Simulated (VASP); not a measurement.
Input:

```yaml
crystal:
  lattice:
    - [-1.54840, 1.58000, 1.54840]
    - [1.54840, -1.58000, 1.54840]
    - [1.54840, 1.58000, -1.54840]
  atoms:
    - { symbol: Mo, position: [0.00000, 0.00000, 0.00000] }
```

The numbers are results of PBE GGA, VASP's PBE PAW potentials (set 64) (plane waves; VASP), not measurements. Settings: 480 eV cut-off, 16×16×16 Γ-centred mesh, first-order Methfessel-Paxton smearing of 0.10 eV, potentials Mo_sv.

Question: Estimate the energy per atom (σ→0), pressure, band gap (on the k-mesh) with the smallest direct gap where there is one.

Answer: 
* **band gap (on the k-mesh)**: none (metal, semimetal or under 0.01 eV)
* **energy per atom (σ→0)**: -10.911 eV/atom
* **pressure**: 121.3 kbar

The absolute energy has meaning only against runs of the same code, potentials and settings.

The compound is Mo in the bcc structure. This cell was strained or had an atom moved on purpose.
